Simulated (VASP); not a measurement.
**Li2Ge (a cell with a defect): single point with PBE**

Crystal: Li2Ge (a cell with a defect).

```
CELL_PARAMETERS angstrom
4.28259 0.01734 0.02863
-2.12628 3.82287 0.00570
-2.09709 1.30015 6.03344
ATOMIC_POSITIONS crystal
Ge 0.39756 0.55608 0.24672
Ge 0.24548 0.70605 0.79736
Li 0.79608 0.13691 0.47214
Li 0.78825 0.41170 0.08872
Li 0.02383 0.06580 0.99518
Li 0.55747 0.37630 0.67048
```

The cell was built by a generator and needn't be a form met in nature.

```yaml
Program: VASP 6.6.1
Task: single point
Functional: PBE
Potentials_or_basis: VASP PAW PBE potentials, release 64 (Ge_d, Li_sv)
Cutoff: 520 eV
k_mesh: 4 × 4 × 3
Occupations: gaussian, width 0.1 eV
Spin: no spin polarisation
```

| Quantity | Value |
| --- | --- |
| Largest force | 1.334 eV/Å |
| Band gap on the k mesh | none (metal or under the smearing width) |

Forces in eV/Å, atoms in the order of the input:
```
Ge   0.609  0.745 -0.542
Ge   0.425  0.409  0.839
Li   0.171 -0.233  0.463
Li  -0.964 -0.591 -0.707
Li   0.168 -0.657  0.060
Li  -0.408  0.326 -0.113
```

Levels at points of the mesh, in eV from the Fermi level:
```tsv
k point	band 18	band 19	band 20	band 21	band 22	band 23
(0.00, 0.00, 0.00)	0.03	0.29	1.42	1.85	3.02	3.43
(0.50, 0.00, 0.00)	-2.23	-1.17	-0.80	0.09	1.91	3.10
(0.00, 0.50, 0.00)	-2.25	-1.11	-0.80	0.27	2.20	3.22
(0.50, 0.50, 0.00)	-2.24	-1.43	-0.44	1.17	1.81	2.29
```

Run time: 3.2 min on 1 thread of Intel(R) Xeon(R) 6975P-C (Granite Rapids) (shared host), peak memory 0.25 GiB.

Caveat: the k mesh is coarse (spacing up to 0.43 Å⁻¹), so the values aren't converged.
